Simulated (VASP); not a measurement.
# LaBr3 (Fm-3m) in VASP: a series of runs

Runs on LaBr3. Level: PBE. Tasks: single point.

Program: VASP 6.6.1. These are calculated values, not measurements. Logs are shortened: lines on timing, memory, paths and dates and some standing lists are left out, and cuts for length are marked.

## 1. The cell of the first run

Symmetry: Fm-3m, No. 225, cubic system. The conventional cell has a = 7.441 Å, b = 7.441 Å, c = 7.441 Å, α = 90.00°, β = 90.00°, γ = 90.00°. Within 4.2 Å of La (site symmetry m-3m) lie 14 Br at 3.22 to 3.72 Å. Within 4.2 Å of Br (site symmetry m-3m) lie 8 Br at 3.22 Å and 6 La at 3.72 Å. Within 4.2 Å of Br (site symmetry -43m) lie 4 La at 3.22 Å and 10 Br at 3.22 to 3.72 Å.

## 2. Single point, PBE (25.75 Å³/atom)

The input, INCAR:

```
SYSTEM = LaBr3
PREC     = Accurate       ! precision mode
ENCUT    = 500            ! plane-wave cutoff, eV
EDIFF    = 1E-6           ! SCF threshold, eV
ISMEAR   = 0              ! smearing method
SIGMA    = 0.05           ! smearing width, eV
LREAL    = .FALSE.        ! projectors in reciprocal space
LASPH    = .TRUE.         ! aspherical terms in the spheres
NELM     = 200            ! most SCF steps
ALGO     = Normal         ! electronic algorithm
ISIF     = 2              ! what is computed and relaxed
LWAVE    = .FALSE.        ! write WAVECAR
LCHARG   = .FALSE.        ! write CHGCAR
GGA      = PE             ! functional
NBANDS   = 24             ! bands
GGA_COMPAT= .FALSE.      
LMAXMIX  = 6              ! l up to which the mixer works
```

The input, KPOINTS:

```
Automatic mesh
0
G
  8 8 8
  0 0 0
```

The input, POSCAR:

```
LaBr3
1.0
    0.0000000000      3.7206441108      3.7206441108
    3.7206441108      0.0000000000      3.7206441108
    3.7206441108      3.7206441108      0.0000000000
La Br
1 3
Direct
    0.0000000000      0.0000000000      0.0000000000
    0.5000000000      0.5000000000      0.5000000000
    0.2500000000      0.2500000000      0.2500000000
    0.7500000000      0.7500000000      0.7500000000
```

Potentials or basis: VASP PAW PBE potentials, release 64 (La, Br).

On the command line:

```bash
cat potpaw_PBE.64/La/POTCAR potpaw_PBE.64/Br/POTCAR > POTCAR
mpirun -np 1 vasp_std > vasp.out
```

OUTCAR:

```text
SYSTEM = LaBr3
   PREC = Accurate
   ENCUT = 500
   EDIFF = 1E-6
   ISMEAR = 0
   LREAL = .FALSE.
   LASPH = .TRUE.
   NELM = 200
   ISIF = 2
   GGA = PE

 ion  position               nearest neighbor table
   1  0.000  0.000  0.000-   4 3.22   4 3.22   4 3.22   3 3.22   3 3.22   3 3.22   4 3.22   3 3.22

   2  0.500  0.500  0.500-
   3  0.250  0.250  0.250-   1 3.22   1 3.22   1 3.22   1 3.22
   4  0.750  0.750  0.750-   1 3.22   1 3.22   1 3.22   1 3.22

  LATTYP: Found a face centered cubic cell.
 ALAT       =     7.4412882216

  Lattice vectors:

 A1 = (   0.0000000000,   3.7206441108,   3.7206441108)
 A2 = (   3.7206441108,   0.0000000000,   3.7206441108)
 A3 = (   3.7206441108,   3.7206441108,   0.0000000000)

Analysis of symmetry for initial positions (statically):
=====================================================================
 Subroutine PRICEL returns:
 Original cell was already a primitive cell.

 Routine SETGRP: Setting up the symmetry group for a
 face centered cubic supercell.

 Subroutine GETGRP returns: Found 48 space group operations
 (whereof 48 operations were pure point group operations)
 out of a pool of 48 trial point group operations.

The static configuration has the point symmetry O_h .

Analysis of symmetry for dynamics (positions and initial velocities):
=====================================================================
 Subroutine PRICEL returns:
 Original cell was already a primitive cell.

 Routine SETGRP: Setting up the symmetry group for a
 face centered cubic supercell.

 Subroutine GETGRP returns: Found 48 space group operations
 (whereof 48 operations were pure point group operations)
 out of a pool of 48 trial point group operations.

The dynamic configuration has the point symmetry O_h .

 Subroutine INISYM returns: Found 48 space group operations
 (whereof 48 operations are pure point group operations),
 and found     1 'primitive' translations

----------------------------------------------------------------------------------------

                                     Primitive cell

  volume of cell :     103.0112

  direct lattice vectors                    reciprocal lattice vectors
[... 82 lines left out ...]
   PREC   = accura    normal or accurate (medium, high low for compatibility)
   ISTART =      0    job   : 0-new  1-cont  2-samecut
   ICHARG =      2    charge: 1-file 2-atom 10-const
   ISPIN  =      1    spin polarized calculation?
   LNONCOLLINEAR =      F non collinear calculations
   LSORBIT =      F    spin-orbit coupling
   LASPH  =      T    aspherical Exc in radial PAW
   ENCUT  =  500.0 eV  36.75 Ry    6.06 a.u.   9.59  9.59  9.59*2*pi/ulx,y,z
   NELM   =    200;   NELMIN=  2; NELMDL= -5     # of ELM steps
   EDIFF  = 0.1E-05   stopping-criterion for ELM
   LREAL  =      F    real-space projection
   EDIFFG = 0.1E-04   stopping-criterion for IOM
   NSW    =      0    number of steps for IOM
   IBRION =     -1    ionic relax: 0-MD 1-quasi-New 2-CG
   NFREE  =      0    steps in history (QN), initial steepest desc. (CG)
   ISIF   =      2    stress and relaxation
   ISYM   =      2    0-nonsym 1-usesym 2-fastsym
   POTIM  = 0.5000    time-step for ionic-motion
   TEBEG  =    0.0;   TEEND  =   0.0 temperature during run
   PSTRESS=    0.0 pullay stress
   NELECT =      32.0000    total number of electrons
   NUPDOWN=      -1.0000    fix difference up-down
   EMIN   =  10.00;   EMAX   =-10.00  energy-range for DOS
   EFERMI =   0.00;   METHOD = LEGACY
   ISMEAR =     0;   SIGMA  =   0.05  broadening in eV -4-tet -1-fermi 0-gaus
   EFERMI_NEDOS =   21; number of points for ismear=-14 and -15
   IALGO  =     38    algorithm
   IMIX   =      4    mixing-type and parameters
     AMIX     =   0.40;   BMIX     =  1.00
     AMIX_MAG =   1.60;   BMIX_MAG =  1.00
  volume/ion in A,a.u.               =      25.75       173.79
  Fermi-wavevector in a.u.,A,eV,Ry     =   1.108741  2.095216 16.725726  1.229306
  Thomas-Fermi vector in A             =   2.245272
   LORBIT       =      0    0 simple, 1 ext, 2 COOP (PROOUT), +10 PAW based schemes
   GGA     = PE    functional components
   LHFCALC =     F    Hartree Fock is set to
   AEXX    =    0.0000 exact exchange contribution
   IVDW    =     0    specifies the selected vdW correction
   LEPSILON=     F    determine dielectric tensor
   LRPA    =     F    only Hartree local field effects (RPA)
 non-spin polarized calculation
 Gauss-broadening in eV      SIGMA  =   0.05
  energy-cutoff  :      500.00
  volume of cell :      103.01
 maximum number of plane-waves:      2685
 NGX is ok and might be reduce to    40
   NGX = 19   NGY = 19   NGZ = 19

 number of electron      32.0000003 magnetization

 Free energy of the ion-electron system (eV)
  ---------------------------------------------------
  ext. energy  EPLUGINS =         0.00000000
  ---------------------------------------------------
  free energy    TOTEN  =       -16.19084058 eV

  energy without entropy =      -16.19084058  energy(sigma->0) =      -16.19084058

 E-fermi :   5.0068     XC(G=0):  -9.8046

 val. band max:        4.7756662540   @ k =   0.5000   0.5000   0.0000
 cond. band min:       6.8164172906   @ k =   0.2500   0.2500   0.0000
 fundamental gap:      2.0407510366
 Fermi energy:         5.0068021422

 k-point     1 :       0.0000    0.0000    0.0000
  band No.  band energies     occupation
      1     -27.8613      2.00000
      2     -11.4554      2.00000
      3     -11.4554      2.00000
      4     -11.4554      2.00000
      5     -10.3274      2.00000
      6      -9.1682      2.00000
[... 637 lines left out ...]
     23       7.1077      0.00000
     24       8.2925      0.00000

 [... further k-points ...]
[... 5 lines left out ...]
  --------------------------------------------------------------------------------------
  -------------------------------------------------------------------------------------
  Total        1.9625311      1.9625311      1.9625311      0.0000000     -0.0000000     -0.0000000
  in kB       30.5240910     30.5240910     30.5240910      0.0000000     -0.0000000     -0.0000000
  external PRESSURE =      30.5240910 kB  Pullay stress =       0.0000000 kB

 VOLUME and BASIS-vectors are now :
 -----------------------------------------------------------------------------
  energy-cutoff  :      500.00
  volume of cell :      103.01
      direct lattice vectors                 reciprocal lattice vectors
     0.000000000  3.720644111  3.720644111    -0.134385334  0.134385334  0.134385334
     3.720644111  0.000000000  3.720644111     0.134385334 -0.134385334  0.134385334
     3.720644111  3.720644111  0.000000000     0.134385334  0.134385334 -0.134385334

 POSITION                                       TOTAL-FORCE (eV/Angst)
 -----------------------------------------------------------------------------------
      0.00000      0.00000      0.00000        -0.000000      0.000000     -0.000000
      3.72064      3.72064      3.72064        -0.000000      0.000000     -0.000000
      1.86032      1.86032      1.86032        -0.000000     -0.000000     -0.000000
      5.58097      5.58097      5.58097         0.000000      0.000000      0.000000
 -----------------------------------------------------------------------------------
    total drift:                               -0.000000      0.000000      0.000000

  FREE ENERGIE OF THE ION-ELECTRON SYSTEM (eV)
  ---------------------------------------------------
  free  energy   TOTEN  =       -16.1908405782 eV

  energy  without entropy=      -16.1908405782  energy(sigma->0) =      -16.19084058
```

It took 92 s on 1 thread of Intel Xeon 8481C, shared host; peak memory 0.29 GiB.

Results:

| Property | Result |
| --- | --- |
| Free energy | -16.1908 eV |
| Pressure | 3.1 GPa |
| Band gap on the k mesh | 2.04 eV |

Levels at points of the mesh, in eV from the valence-band top:
```tsv
k point	band 12	band 13	band 14	band 15	band 16	band 17	band 18	band 19	band 20	band 21
(0.00, 0.00, 0.00)	-2.79	-2.79	-0.38	-0.38	-0.38	2.04	2.04	2.19	2.19	2.19
(0.50, 0.00, 0.00)	-2.50	-2.25	-0.69	-0.69	-0.15	2.12	2.12	2.13	2.19	2.25
(0.50, 0.50, 0.00)	-1.93	-1.44	-1.41	0.00	0.00	2.04	2.19	2.19	2.21	2.32
```

Caveat: the cell stands under pressure; spin-orbit coupling is left out, which moves the levels of the heavy elements. A k mesh can miss the band edges.

## 3. Single point, PBE

This run uses another cell than the first one, of 27.25 Å³/atom.

The input, INCAR:

```
SYSTEM = LaBr3
PREC = Accurate
ENCUT = 500
EDIFF = 1E-6
ISMEAR = -5
SIGMA = 0.1
LREAL = .False.
LASPH = .True.
NELM = 200
ALGO = Normal
ISIF = 2
LWAVE = .False.
LCHARG = .True.
GGA = PE
LELF = .True.
LVHAR = .True.
NBANDS = 24
GGA_COMPAT = .False.
LMAXMIX = 6
```

The input, KPOINTS:

```
Automatic mesh
0
Gamma
  8 8 8
  0 0 0
```

The input, POSCAR:

```
LaBr3
1.0
    0.0000000000      3.7914691602      3.7914691602
    3.7914691602      0.0000000000      3.7914691602
    3.7914691602      3.7914691602      0.0000000000
La Br
1 3
Direct
    0.0000000000      0.0000000000      0.0000000000
    0.5000000000      0.5000000000      0.5000000000
    0.2500000000      0.2500000000      0.2500000000
    0.7500000000      0.7500000000      0.7500000000
```

Potentials or basis: VASP PAW PBE potentials, release 64 (La, Br).

On the command line:

```bash
cat potpaw_PBE.64/La/POTCAR potpaw_PBE.64/Br/POTCAR > POTCAR
mpirun -np 1 vasp_std > vasp.out
```

OUTCAR:

```text
SYSTEM = LaBr3
   PREC = Accurate
   ENCUT = 500
   EDIFF = 1E-6
   ISMEAR = -5
   LREAL = .False.
   LASPH = .True.
   NELM = 200
   ISIF = 2
   GGA = PE

 ion  position               nearest neighbor table
   1  0.000  0.000  0.000-
   2  0.500  0.500  0.500-
   3  0.250  0.250  0.250-
   4  0.750  0.750  0.750-

  LATTYP: Found a face centered cubic cell.
 ALAT       =     7.5829383204

  Lattice vectors:

 A1 = (   0.0000000000,   3.7914691602,   3.7914691602)
 A2 = (   3.7914691602,   0.0000000000,   3.7914691602)
 A3 = (   3.7914691602,   3.7914691602,   0.0000000000)

Analysis of symmetry for initial positions (statically):
=====================================================================
 Subroutine PRICEL returns:
 Original cell was already a primitive cell.

 Routine SETGRP: Setting up the symmetry group for a
 face centered cubic supercell.

 Subroutine GETGRP returns: Found 48 space group operations
 (whereof 48 operations were pure point group operations)
 out of a pool of 48 trial point group operations.

The static configuration has the point symmetry O_h .

Analysis of symmetry for dynamics (positions and initial velocities):
=====================================================================
 Subroutine PRICEL returns:
 Original cell was already a primitive cell.

 Routine SETGRP: Setting up the symmetry group for a
 face centered cubic supercell.

 Subroutine GETGRP returns: Found 48 space group operations
 (whereof 48 operations were pure point group operations)
 out of a pool of 48 trial point group operations.

The dynamic configuration has the point symmetry O_h .

 Subroutine INISYM returns: Found 48 space group operations
 (whereof 48 operations are pure point group operations),
 and found     1 'primitive' translations

[... 111 lines left out ...]
   NELECT =      32.0000    total number of electrons
   NUPDOWN=      -1.0000    fix difference up-down
   EMIN   =  10.00;   EMAX   =-10.00  energy-range for DOS
   EFERMI =   0.00;   METHOD = LEGACY
   ISMEAR =    -5;   SIGMA  =   0.10  broadening in eV -4-tet -1-fermi 0-gaus
   EFERMI_NEDOS =   21; number of points for ismear=-14 and -15
   IALGO  =     38    algorithm
   IMIX   =      4    mixing-type and parameters
     AMIX     =   0.40;   BMIX     =  1.00
     AMIX_MAG =   1.60;   BMIX_MAG =  1.00
  volume/ion in A,a.u.               =      27.25       183.90
  Fermi-wavevector in a.u.,A,eV,Ry     =   1.088029  2.056077 16.106685  1.183808
  Thomas-Fermi vector in A             =   2.224202
   LORBIT       =      0    0 simple, 1 ext, 2 COOP (PROOUT), +10 PAW based schemes
   GGA     = PE    functional components
   LHFCALC =     F    Hartree Fock is set to
   AEXX    =    0.0000 exact exchange contribution
   IVDW    =     0    specifies the selected vdW correction
   LEPSILON=     F    determine dielectric tensor
   LRPA    =     F    only Hartree local field effects (RPA)
 non-spin polarized calculation
 Fermi weights with tetrahedron method with Bloechl corrections
  energy-cutoff  :      500.00
  volume of cell :      109.01
 maximum number of plane-waves:      2788
   NGX = 19   NGY = 19   NGZ = 19

 number of electron      32.0000002 magnetization

 Free energy of the ion-electron system (eV)
  ---------------------------------------------------
  ext. energy  EPLUGINS =         0.00000000
  ---------------------------------------------------
  free energy    TOTEN  =       -16.24432807 eV

  energy without entropy =      -16.24432807  energy(sigma->0) =      -16.24432807

 E-fermi :   4.2895     XC(G=0):  -9.5408

 val. band max:        4.2108785133   @ k =   0.5000   0.5000   0.0000
 cond. band min:       6.0465475698   @ k =   0.5000   0.5000   0.0000
 fundamental gap:      1.8356690564
 Fermi energy:         4.2894984543

 k-point     1 :       0.0000    0.0000    0.0000
  band No.  band energies     occupation
      1     -28.6508      2.00000
      2     -12.2089      2.00000
      3     -12.2089      2.00000
      4     -12.2089      2.00000
      5     -10.6310      2.00000
      6      -9.6475      2.00000
[... 637 lines left out ...]
     23       6.2859      0.00000
     24       7.5683      0.00000

 [... further k-points ...]
[... 5 lines left out ...]
  --------------------------------------------------------------------------------------
  -------------------------------------------------------------------------------------
  Total       -0.0403384     -0.0403384     -0.0403384     -0.0000000      0.0000000      0.0000000
  in kB       -0.5928929     -0.5928929     -0.5928929     -0.0000000      0.0000000      0.0000000
  external PRESSURE =      -0.5928929 kB  Pullay stress =       0.0000000 kB

 VOLUME and BASIS-vectors are now :
 -----------------------------------------------------------------------------
  energy-cutoff  :      500.00
  volume of cell :      109.01
      direct lattice vectors                 reciprocal lattice vectors
     0.000000000  3.791469160  3.791469160    -0.131875001  0.131875001  0.131875001
     3.791469160  0.000000000  3.791469160     0.131875001 -0.131875001  0.131875001
     3.791469160  3.791469160  0.000000000     0.131875001  0.131875001 -0.131875001

 POSITION                                       TOTAL-FORCE (eV/Angst)
 -----------------------------------------------------------------------------------
      0.00000      0.00000      0.00000         0.000000      0.000000      0.000000
      3.79147      3.79147      3.79147         0.000000      0.000000      0.000000
      1.89573      1.89573      1.89573        -0.000000      0.000000     -0.000000
      5.68720      5.68720      5.68720        -0.000000     -0.000000      0.000000
 -----------------------------------------------------------------------------------
    total drift:                               -0.000000      0.000000      0.000000

  FREE ENERGIE OF THE ION-ELECTRON SYSTEM (eV)
  ---------------------------------------------------
  free  energy   TOTEN  =       -16.2443280656 eV

  energy  without entropy=      -16.2443280656  energy(sigma->0) =      -16.24432807
```

OSZICAR:

```text
N       E                     dE             d eps       ncg     rms          rms(c)
DAV:   1     0.287527149359E+03    0.28753E+03   -0.11991E+04  1400   0.155E+03
DAV:   2     0.364402207768E+02   -0.25109E+03   -0.21938E+03  1776   0.279E+02
DAV:   3    -0.129955519167E+02   -0.49436E+02   -0.43218E+02  2024   0.121E+02
DAV:   4    -0.163685587000E+02   -0.33730E+01   -0.33415E+01  2264   0.315E+01
DAV:   5    -0.165552972909E+02   -0.18674E+00   -0.18651E+00  2152   0.594E+00    0.575E+00
DAV:   6    -0.162258342514E+02    0.32946E+00   -0.10960E+00  2216   0.615E+00    0.365E+00
DAV:   7    -0.162310424374E+02   -0.52082E-02   -0.16046E-01  2152   0.216E+00    0.154E+00
DAV:   8    -0.162436380109E+02   -0.12596E-01   -0.35752E-02  2160   0.168E+00    0.393E-01
DAV:   9    -0.162445122976E+02   -0.87429E-03   -0.43051E-03  2216   0.725E-01    0.130E-01
DAV:  10    -0.162442979696E+02    0.21433E-03   -0.11294E-03  2344   0.253E-01    0.526E-02
DAV:  11    -0.162443327559E+02   -0.34786E-04   -0.13020E-04  2368   0.132E-01    0.165E-02
DAV:  12    -0.162443281851E+02    0.45708E-05   -0.13058E-05  2160   0.456E-02    0.795E-03
DAV:  13    -0.162443280656E+02    0.11953E-06   -0.67180E-06  2224   0.256E-02
   1 F= -.16244328E+02 E0= -.16244328E+02  d E =0.000000E+00
```

Wall time 89 s (1 thread of Intel Xeon 8481C, shared host); peak memory 0.29 GiB.

What came out:

```yaml
Free_energy: -16.2443 eV
Pressure: -0.1 GPa
Band_gap_on_the_k_mesh: 1.84 eV
```

Caveat: spin-orbit coupling is left out, which moves the levels of the heavy elements. A k mesh can miss the band edges.
